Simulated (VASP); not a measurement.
Here is a VASP 6.6.1 calculation.

Contents of POSCAR:

```
Cu2AgGeSe4
1.0
    0.0000000000      5.6808900000      0.0000000000
    5.6808900000      0.0000000000      0.0000000000
    2.8404450000      2.8404450000     -5.4619340000
Ge Cu Se Ag
1 2 4 1
Direct
    0.5000000000      0.5000000000      0.0000000000
    0.2500000000      0.7500000000      0.5000000000
    0.7500000000      0.2500000000      0.5000000000
    0.4042000000      0.4042000000      0.7326000000
    0.5958000000      0.1368000000      0.2674000000
    0.8632000000      0.8632000000      0.7326000000
    0.1368000000      0.5958000000      0.2674000000
    0.0000000000      0.0000000000      0.0000000000
```

File INCAR.step1:

```
ALGO = Normal ; EDIFF = 1E-4
ENCUT = 520 ; GGA = PE
ISMEAR = 1 ; LASPH = True
LCHARG = False ; LREAL = False
LWAVE = True ; NBANDS = 46
NELM = 80 ; PREC = Accurate
SIGMA = 0.0167
```

Contents of INCAR.step2:

```
ALGO = Normal ; EDIFF = 1E-7
ENCUT = 520 ; ISIF = 2
ISMEAR = 1 ; ISTART = 1
LASPH = True ; LCHARG = False
LMIXTAU = True ; LREAL = False
LWAVE = False ; METAGGA = R2SCAN
NBANDS = 46 ; NELM = 80
PREC = Accurate ; SIGMA = 0.0167
```

The input KPOINTS:

```
k-points
0
Gamma
  4 4 4
```

Potentials or basis: VASP PAW PBE potentials, release 64 (Ge_d, Cu, Se, Ag).

Command:

```bash
$ cat potpaw_PBE.64/Ge_d/POTCAR potpaw_PBE.64/Cu/POTCAR potpaw_PBE.64/Se/POTCAR potpaw_PBE.64/Ag/POTCAR > POTCAR
$ cp INCAR.step1 INCAR
$ mpirun -np 1 vasp_std > vasp.out
$ cp INCAR.step2 INCAR
$ mpirun -np 1 vasp_std > vasp.out
```

**Question.** Predict the band gap on the k mesh.

**Answer.** None (metal or under the smearing width).

**Question.** Estimate the pressure.

**Answer.** 1.8 GPa.

Stress tensor (GPa, compression positive):
```
2.15 0.00 0.00
0.00 2.15 0.00
0.00 0.00 1.08
```

Caveat: the PAW data sets were made with another functional, which shifts forces and pressure a little; the run has no spin polarisation. With open d or f shells a metallic result of r2SCAN can be an artefact of self-interaction; +U or a hybrid may open a gap.

Run time: the r2SCAN single point behind this (8 atoms in its input) took 5.2 min of wall time on one MPI rank of Intel Xeon Platinum 8488C (Sapphire Rapids). The host was shared, so the time is rough.
